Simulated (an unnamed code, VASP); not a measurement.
# Ga27N26 (V_N): VASP beside the unnamed code, part 2 of 2

Wanted: the spread between two codes on one cell, functional and k mesh. Of the first pair: The structure shown is the start of the unnamed-code relaxation below; VASP solves that cell, so the two are compared at the walk's first step.

VASP 6.6.1 and the unnamed code.

So far: Set-up; the unnamed code: relaxation, r2SCAN.

### 3. VASP: single point, r2SCAN, start cell, pair 1

Level of this step: r2SCAN; plane waves and PAW (Ga_d, N) (VASP).

The same cell, functional and mesh now go to VASP, with its own data sets.

Lines of VASP's logs that name or quote its potential files are left out.

The input, INCAR:

```
SYSTEM = Ga27N26
PREC = Accurate
ENCUT = 580
EDIFF = 1E-06
NELM = 120
ISMEAR = 0
SIGMA = 0.01
LREAL = Auto
ALGO = Normal
METAGGA = R2SCAN
LASPH = .TRUE.
NELECT = 480
NBANDS = 280
LORBIT = 11
LWAVE = .FALSE.
LCHARG = .FALSE.
ISIF = 2
ISYM = 0
GGA_COMPAT = .FALSE.
EFERMI = MIDGAP
LMIXTAU = .TRUE.
KPAR = 4
```

The input, POSCAR:

```
Ga27N26
1.0
    0.0000000000      6.7472908298      6.7472908298
    6.7472908298      0.0000000000      6.7472908298
    6.7472908298      6.7472908298      0.0000000000
Ga N
27 26
Direct
    0.9948574175      0.9997021768      0.0001144904
    0.9982023896      0.9954386137      0.3342043580
    0.0041395133      0.9940049272      0.6673529589
    0.0045366356      0.3349290933      0.9943860431
    0.9990587333      0.3356433059      0.3277625133
    0.9943513625      0.3368634993      0.6697630373
    0.0045908055      0.6668508315      0.0009594221
    0.0033875819      0.6701337046      0.3318964687
    0.9977313117      0.6634352384      0.6659383171
    0.3336515435      0.0007895021      0.0046218550
    0.3281030944      0.0018219164      0.3320018444
    0.3378928014      0.0011345294      0.6667029944
    0.3386182777      0.3347347931      0.9978112697
    0.3288127125      0.3390566759      0.3334381245
    0.3298526114      0.3320683155      0.6651706015
    0.3375844554      0.6608954042      0.0018505946
    0.3319458960      0.6701585294      0.3278890085
    0.3303771923      0.6623324995      0.6709504769
    0.6713227745      0.9942914866      0.0007423720
    0.6671660691      0.9938063289      0.3359685476
    0.6666586062      0.9963374189      0.6726710934
    0.6612064920      0.3382696193      0.9997161083
    0.6683068974      0.3370014806      0.3271664222
    0.6612908962      0.3324697359      0.6680826592
    0.6621619125      0.6724568593      0.9997234446
    0.6728467195      0.6652731612      0.3296507526
    0.6690680918      0.6637299492      0.6624409875
    0.0868332216      0.0773402263      0.0832310351
    0.0863891916      0.0819180637      0.4204413403
    0.0891513372      0.0837244183      0.7459911136
    0.0856061365      0.4179184759      0.0769900858
    0.0787647981      0.4200771942      0.4139486604
    0.0817500703      0.4128460697      0.7492953287
    0.0885290875      0.7457404204      0.0850257554
    0.0861365716      0.7537391863      0.4158112598
    0.0869039167      0.7535866066      0.7450634820
    0.4138934530      0.0870387115      0.0788016277
    0.4124692518      0.0804731875      0.4187445111
    0.4173712933      0.0774938436      0.7544560667
    0.4173160119      0.4163849715      0.0779368362
    0.4219703244      0.4179561206      0.7454020624
    0.4144454523      0.7553773994      0.0789195269
    0.4163322837      0.7469061475      0.4139449552
    0.4161333150      0.7442790932      0.7542094492
    0.7519807769      0.0801536518      0.0884138560
    0.7528829167      0.0770104644      0.4189809023
    0.7533709645      0.0871010328      0.7478225153
    0.7438347667      0.4202414823      0.0840083100
    0.7553876257      0.4116590006      0.4158692831
    0.7556549923      0.4156683135      0.7453163243
    0.7560909451      0.7497989382      0.0799259308
    0.7491792080      0.7443888409      0.4208998947
    0.7486561092      0.7497406926      0.7558886416
```

The input, KPOINTS:

```
Points of the shifted mesh
8
Reciprocal
 0.2500000000  0.2500000000  0.2500000000 1
 0.2500000000  0.2500000000  0.7500000000 1
 0.2500000000  0.7500000000  0.2500000000 1
 0.2500000000  0.7500000000  0.7500000000 1
 0.7500000000  0.2500000000  0.2500000000 1
 0.7500000000  0.2500000000  0.7500000000 1
 0.7500000000  0.7500000000  0.2500000000 1
 0.7500000000  0.7500000000  0.7500000000 1
```

PAW data sets: Ga_d and N (PBE family, release 64).

Started as:

```bash
$ mpirun -np 8 vasp_std
```

Numbers of over 12 decimals in the logs are rounded to 6 here.

Output:

```text
[banner, memory and clock lines left out]
running    8 mpi-ranks, on    1 nodes
[...]
|                                                                             |
|           W    W    AA    RRRRR   N    N  II  N    N   GGGG   !!!           |
|           W    W   A  A   R    R  NN   N  II  NN   N  G    G  !!!           |
|           W    W  A    A  R    R  N N  N  II  N N  N  G       !!!           |
|           W WW W  AAAAAA  RRRRR   N  N N  II  N  N N  G  GGG   !            |
|           WW  WW  A    A  R   R   N   NN  II  N   NN  G    G                |
|           W    W  A    A  R    R  N    N  II  N    N   GGGG   !!!           |
|                                                                             |
|     For optimal performance we recommend to set                             |
|       NCORE = 2 up to number-of-cores-per-socket                            |
|     NCORE specifies how many cores store one orbital (NPAR=cpu/NCORE).      |
|     This setting can greatly improve the performance of VASP for DFT.       |
[...]
DAV:   5    -0.713200700520E+03   -0.47436E+02   -0.46896E+02  7536   0.490E+01BRMIX: very serious problems
 the old and the new charge density differ
 old charge density:   481.00000 new  480.00000
BRMIX: very serious problems
 the old and the new charge density differ
 old charge density:   481.00000 new  480.00000
BRMIX: very serious problems
 the old and the new charge density differ
 old charge density:   481.00000 new  480.00000
BRMIX: very serious problems
 the old and the new charge density differ
 old charge density:   481.00000 new  480.00000
    0.368E+01
DAV:   6    -0.616351858351E+03    0.96849E+02   -0.17006E+02  7008   0.635E+01    0.119E+01
DAV:   7    -0.580483457235E+03    0.35868E+02   -0.36476E+01  5096   0.188E+01    0.820E+00
DAV:   8    -0.608073134186E+03   -0.27590E+02   -0.17361E+01  5168   0.351E+01    0.426E+00
DAV:   9    -0.578618722473E+03    0.29454E+02   -0.58843E+00  4808   0.140E+01    0.180E+00
[...]
DAV:  20    -0.584035582993E+03   -0.46665E-03   -0.13413E-04  5304   0.674E-02    0.715E-03
DAV:  21    -0.584035603070E+03   -0.20077E-04   -0.44356E-05  5616   0.253E-02    0.394E-03
DAV:  22    -0.584035603507E+03   -0.43721E-06   -0.92915E-06  4328   0.185E-02
   1 F= -.58403560E+03 E0= -.58403560E+03  d E =0.000000E+00
```

From OUTCAR (step 3):

```text
  Total       -6.3998182     -6.2614916     -7.1271703     -2.1707981      1.4702845     -2.1351319
  in kB      -16.6901383    -16.3293952    -18.5870057     -5.6612420      3.8343669     -5.5682280
  external PRESSURE =     -17.2021797 kB  Pullay stress =       0.0000000 kB

 POSITION                                       TOTAL-FORCE (eV/Angst)
 -----------------------------------------------------------------------------------
      6.74605      6.71336     13.45787        -0.640405      0.594011      1.067888
      8.97149      8.99014     13.45168         0.815646     -0.031094      1.638165
     11.20966      4.53075      6.73477         0.926549     -0.427873      0.966995
      8.96928      6.74002      2.29047         0.210906      0.614955     -1.248488
      4.47619      8.95245      9.00562        -0.668444      0.914339     -0.109889
      6.79200     11.22826      8.98209        -1.957665      0.152022     -0.349206
      4.50591      0.03745      4.53041        -0.501311     -0.452551      0.144700
      6.76099      2.26226      4.54444        -0.142591     -0.323760     -0.617852
      8.96967     11.22526     11.20837         0.890521      0.425032      0.659972
      0.03651      2.28243      2.25657        -0.097748     -1.008030     -0.292128
      2.25241      4.45392      2.22610        -0.360250      0.359093      0.229355
      4.50609      6.77830      2.28752        -0.467543     -0.262598     -1.313685
      8.99108      9.01728      4.54331        -0.541319     -0.815741     -1.125380
      4.53752      4.46840      4.50631        -0.728435      0.188795     -0.783659
[...]
-----------------------------------------------------------------------------------
    total drift:                               -0.044589     -0.038149     -0.010092

  FREE ENERGIE OF THE ION-ELECTRON SYSTEM (eV)
  ---------------------------------------------------
  free  energy   TOTEN  =      -584.0356035075 eV

  energy  without entropy=     -584.0356035075  energy(sigma->0) =     -584.03560351

[... 2 further parts left out ...]
```

The run ends at a pressure of -1.72 GPa, with forces up to 2.0 eV/Å.

### 4. Comparison

Known differences besides the potentials themselves: VASP keeps PBE cores, the unnamed code makes them for the functional; fixed occupations in the unnamed code, narrow Gaussian smearing in VASP; the cutoff is 500 eV in the unnamed code and 580 eV in VASP (PREC = Accurate, projectors in real space). Total energies have different zeros and are not compared.

Forces on 10 of the 53 atoms, those with the largest forces and the largest differences (eV/Å; atoms numbered as in POSCAR):

```
atom         unnamed x, y, z            VASP x, y, z
 Ga2    0.803, -0.027, 1.608    0.816, -0.031, 1.638
 Ga6   -1.920, 0.156, -0.337   -1.958, 0.152, -0.349
Ga14   -0.761, 0.150, -0.807   -0.728, 0.189, -0.784
Ga17     0.348, 0.225, 0.495     0.309, 0.265, 0.461
Ga23   -0.423, 1.222, -0.426   -0.400, 1.213, -0.474
Ga24    -0.711, 0.926, 1.204    -0.726, 0.945, 1.235
 N29  -0.274, -1.422, -0.377  -0.270, -1.447, -0.393
 N36   -0.409, 0.345, -1.649   -0.417, 0.348, -1.685
 N41  -0.129, -0.865, -1.353  -0.128, -0.880, -1.376
 N50   0.914, -0.462, -1.151   0.926, -0.476, -1.178
```

The forces differ by 17 meV/Å r.m.s., which is 2.4 % of the r.m.s. force of 0.689 eV/Å (both taken over all components). The cell carries a charge of +1 e against a uniform background, so its pressure also hangs on how the neutralising background is counted, and in a defect's cell a gap may be the spacing between its levels.

### 5. The unnamed code: relaxation, r2SCAN

This run makes the geometry at which the two programs are then compared.

The structure compared here is the end of the unnamed-code relaxation.

This is the run of step 2 again, met here at its other cell.

### 6. VASP: single point, r2SCAN, relaxed atoms in a fixed cell, pair 2

The same cell, functional and mesh now go to VASP, with its own data sets.

INCAR is that of step 3.

The input, POSCAR:

```
Ga27N26
1.0
    0.0000000000      6.7472908300      6.7472908300
    6.7472908300      0.0000000000      6.7472908300
    6.7472908300      6.7472908300      0.0000000000
Ga N
27 26
Direct
    0.0003783387      0.9992041672      0.9992305138
    0.0012315863      0.0000574148      0.3321287969
    0.0003821001      0.9992079285      0.6667432642
    0.0012425398      0.3321231392      0.0000607815
    0.0012549203      0.3321160463      0.3321361020
    0.0000788600      0.3318619163      0.6668164839
    0.0003688727      0.6667267530      0.9992368609
    0.0000725058      0.6667759578      0.3318956362
    0.0000682306      0.6667824734      0.6668240370
    0.3332973108      0.0000683682      0.0000607815
    0.3332902179      0.0000807488      0.3321361020
    0.3330360879      0.9989046884      0.6668164839
    0.3332971108      0.3321229391      0.0000835368
    0.3327356989      0.3315615273      0.3316264842
    0.3326973070      0.3315231354      0.6697811956
    0.3330262046      0.6667635547      0.9989697316
    0.3326426318      0.6698525833      0.3315416484
    0.3330234032      0.6667809970      0.6668239475
    0.6679009246      0.9991947011      0.9992368609
    0.6679501294      0.9988983342      0.3318956362
    0.6679566450      0.9988940590      0.6668240370
    0.6679377263      0.3318520330      0.9989697316
    0.6710267548      0.3314684602      0.3315416484
    0.6679551686      0.3318492316      0.6668239475
    0.6679314755      0.6667573038      0.9989761351
    0.6679506714      0.6667764998      0.3318951433
    0.6672446360      0.6660704644      0.6661358230
    0.0838620365      0.0826878649      0.0826919393
    0.0838525103      0.0826783387      0.4163288067
    0.0839275182      0.0827533466      0.7494450709
    0.0838548871      0.4163054036      0.0826976422
    0.0847488319      0.4163935473      0.4164263690
    0.0847542756      0.4164024064      0.7479858939
    0.0839147736      0.7494112655      0.0827961186
    0.0847084122      0.7479899331      0.4164293672
    0.0839209945      0.7494169090      0.7494448962
    0.4174795752      0.0826807155      0.0826976422
    0.4175677188      0.0835746603      0.4164263690
    0.4175765780      0.0835801040      0.7479858939
    0.4175497170      0.4163755454      0.0836402113
    0.4175746811      0.4164005095      0.7479809672
    0.4175383708      0.7479998872      0.0836110270
    0.4175625368      0.7479814083      0.4164338264
    0.4173862950      0.7493574342      0.7494285006
    0.7505854372      0.0827406020      0.0827961186
    0.7491641046      0.0835342406      0.4164293672
    0.7505910806      0.0827468229      0.7494448962
    0.7491740588      0.4163641992      0.0836110270
    0.7491555800      0.4163883652      0.4164338264
    0.7505316058      0.4162121234      0.7494285006
    0.7505760725      0.7494019009      0.0827986462
    0.7505305534      0.7493563818      0.4162755205
    0.7505239445      0.7493497729      0.7494351672
```

KPOINTS is that of step 3.

Started as:

```bash
$ mpirun -np 8 vasp_std
```

Output:

```text
[banner, memory and clock lines left out]
running    8 mpi-ranks, on    1 nodes
[...]
[... a notice as in an earlier step ...]

 [... a notice as in an earlier step ...]

 LDA part: xc-table for (None), standard interpolation
 POSCAR, INCAR and KPOINTS ok, starting setup
[...]
entering main loop
       N       E                     dE             d eps       ncg     rms          rms(c)
DAV:   1     0.939560097019E+04    0.93956E+04   -0.18645E+05  4640   0.351E+03
DAV:   2     0.191868114007E+04   -0.74769E+04   -0.70991E+04  4480   0.103E+03
DAV:   3    -0.319156732913E+03   -0.22378E+04   -0.21024E+04  5224   0.354E+02
DAV:   4    -0.667981399114E+03   -0.34882E+03   -0.33711E+03  4864   0.136E+02
DAV:   5    -0.714107435419E+03   -0.46126E+02   -0.45646E+02  7464   0.488E+01BRMIX: very serious problems
 the old and the new charge density differ
 old charge density:   481.00000 new  480.00000
BRMIX: very serious problems
 the old and the new charge density differ
 old charge density:   481.00000 new  480.00000
BRMIX: very serious problems
 the old and the new charge density differ
 old charge density:   481.00000 new  480.00000
BRMIX: very serious problems
 the old and the new charge density differ
 old charge density:   481.00000 new  480.00000
    0.367E+01
DAV:   6    -0.617870082818E+03    0.96237E+02   -0.16936E+02  7272   0.599E+01    0.119E+01
DAV:   7    -0.581954281535E+03    0.35916E+02   -0.34567E+01  5112   0.161E+01    0.819E+00
DAV:   8    -0.610879166818E+03   -0.28925E+02   -0.18410E+01  5216   0.306E+01    0.432E+00
DAV:   9    -0.581520338556E+03    0.29359E+02   -0.69123E+00  4976   0.125E+01    0.179E+00
[...]
DAV:  25    -0.585422593280E+03   -0.39125E-05   -0.30790E-06  3416   0.235E-02    0.653E-04
DAV:  26    -0.585422596430E+03   -0.31497E-05   -0.15277E-06  2624   0.661E-03    0.147E-03
DAV:  27    -0.585422596468E+03   -0.38686E-07   -0.50500E-07  2624   0.382E-03
   1 F= -.58542260E+03 E0= -.58542260E+03  d E =0.000000E+00
```

From OUTCAR (step 6):

```text
  Total       -8.1973631     -8.2108298     -8.2111206     -0.1927010     -0.1792541     -0.1878953
  in kB      -21.3779702    -21.4130902    -21.4138486     -0.5025465     -0.4674781     -0.4900136
  external PRESSURE =     -21.4016363 kB  Pullay stress =       0.0000000 kB

 POSITION                                       TOTAL-FORCE (eV/Angst)
 -----------------------------------------------------------------------------------
     13.48402      6.74465      6.74447         0.002196      0.002228      0.001559
      2.24136      2.24928      0.00870        -0.000910      0.004302     -0.005131
     11.24066      4.50129      6.74452        -0.004560      0.001724      0.005998
      2.24134      0.00879      2.24932        -0.001917     -0.004633      0.004051
      4.48190      2.24949      2.24935         0.000153      0.000767      0.000594
      6.73837      4.49974      2.23970         0.000909     -0.001981      0.002464
     11.24074      6.74463      4.50109        -0.004997      0.006416      0.001110
      6.73833      2.23989      4.49942         0.001671      0.002535     -0.002121
      8.99823      4.49972      4.49944        -0.010754      0.006295      0.007430
      0.00087      2.24926      2.24932        -0.001390     -0.001919     -0.001082
      2.24156      4.48982      2.24935         0.000451      0.004005     -0.004580
     11.23911      6.74630      8.98699        -0.005660     -0.003236     -0.001219
      2.24149      2.24942      4.48978         0.000226     -0.004725      0.002667
      4.47472      4.48264      4.48221         0.038442      0.034829      0.034858
[...]
-----------------------------------------------------------------------------------
    total drift:                               -0.043568      0.036821      0.034440

  FREE ENERGIE OF THE ION-ELECTRON SYSTEM (eV)
  ---------------------------------------------------
  free  energy   TOTEN  =      -585.4225964683 eV

  energy  without entropy=     -585.4225964683  energy(sigma->0) =     -585.42259647

[... 2 parts as in an earlier step ...]
```

The run ends at a pressure of -2.14 GPa, with forces up to 0.062 eV/Å.

### 7. Differences

Both answers:

```
              quantity  unnamed  VASP  difference
gap on the k mesh (eV)   2.738  2.728      +0.010
```

The largest component of a force difference here is 38 meV/Å. A gap on the mesh is an upper bound, since the band edges may lie between its points. The cell carries a charge of +1 e against a uniform background, so its pressure also hangs on how the neutralising background is counted, and in a defect's cell a gap may be the spacing between its levels.

### 8. Outcome

```json
{"r.m.s. force difference (single point, r2SCAN, start cell, pair 1)": "2.4 % of the r.m.s. force", "difference in gap on the k mesh (single point, r2SCAN, relaxed atoms in a fixed cell, pair 2)": "0.0099 eV", "r.m.s. force difference (single point, r2SCAN, relaxed atoms in a fixed cell, pair 2)": "10 meV/Å"}
```

In words: The r.m.s. force difference is 10 meV/Å (single point, r2SCAN, relaxed atoms in a fixed cell, pair 2), within the 12 meV/Å picked in this series as the mark of a large difference. Such differences can come from data sets, numerical settings and the points named under the comparisons, not from the functional's error against experiment.

[Lines on the potential files, build, host, timing and source positions are cut from VASP's logs without a mark.]

[Logs are printed without paths, hosts, clocks, repeated set-up lines and the standing remarks that a program may print on its own settings, such as how far it seeks lower states.]

[Hosts, paths, dates, database ids (printed as entryN), source tags and the programs' standing remarks are cut or masked in the printed files.]

[VASP runs that did not converge can be left out without a line of their own.]
